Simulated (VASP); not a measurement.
Wanted: the native input for a VASP 6.6.1 run.

| Quantity | Value |
| --- | --- |
| Task | single point |
| Functional | PBE |
| Potentials or basis | VASP PAW PBE potentials, release 64 (Li_sv, K_sv, Se, Cl) |
| Cutoff | 520 eV |
| k mesh | 3 × 3 × 2 |
| Occupations | fermi-dirac, width 0.05 eV |
| Spin | no spin polarisation |
| Dipole correction | no |
| Further INCAR settings | ALGO = Normal; EDIFF = 1e-06; NBANDS = 28 |

The structure of K2Li2SeCl (a cell with a defect) lies in POSCAR:

```
K2Li2SeCl
1.0
    4.5451210000     -0.0081310000     -0.0985120000
   -0.0081310000      4.4934750000      0.0345350000
   -0.1579210000      0.0553610000      7.2513760000
Li K Se Cl
2 2 1 1
Direct
    0.6939636820      0.2905364702     -0.0173722790
    0.2962688425      0.7200476282      0.9953206386
    0.2476822525      0.2381716008      0.6355154412
    0.7283457845      0.7339325523      0.3537978777
    0.2734367809      0.2410430677      0.2109303644
    0.7152243327      0.7470580443      0.8185156210
```

The cell was built by a generator and needn't be a form met in nature.

One way to write it, as run:

INCAR

```
PREC = Accurate
ENCUT = 520
EDIFF = 1E-6
ISMEAR = -1
SIGMA = 0.05
LREAL = False
LASPH = True
NELM = 100
ALGO = Normal
ISIF = 2
LWAVE = False
LCHARG = True
GGA = PE
LELF = True
LVHAR = True
NBANDS = 28
```

KPOINTS

```
Automatic mesh
0
Gamma
  3 3 2
```

Potentials or basis: VASP PAW PBE potentials, release 64 (Li_sv, K_sv, Se, Cl).

Run with:

```bash
$ cat potpaw_PBE.64/Li_sv/POTCAR potpaw_PBE.64/K_sv/POTCAR potpaw_PBE.64/Se/POTCAR potpaw_PBE.64/Cl/POTCAR > POTCAR
$ mpirun -np 1 vasp_std > vasp.out
```

Results of the run:

```yaml
Largest_force: 1.201 eV/Å
Band_gap_on_the_k_mesh: none (metal or under the smearing width)
```

Caveat: the k mesh is coarse (spacing up to 0.47 Å⁻¹), so the values aren't converged; an odd number of electrons without spin polarisation forces a metal; a magnetic or distorted state may lie lower.

Run time: 49 s on 1 thread of Intel(R) Xeon(R) Platinum 8259CL CPU @ 2.50GHz (Skylake/Cascade Lake), on a shared host, peak memory 0.26 GiB.
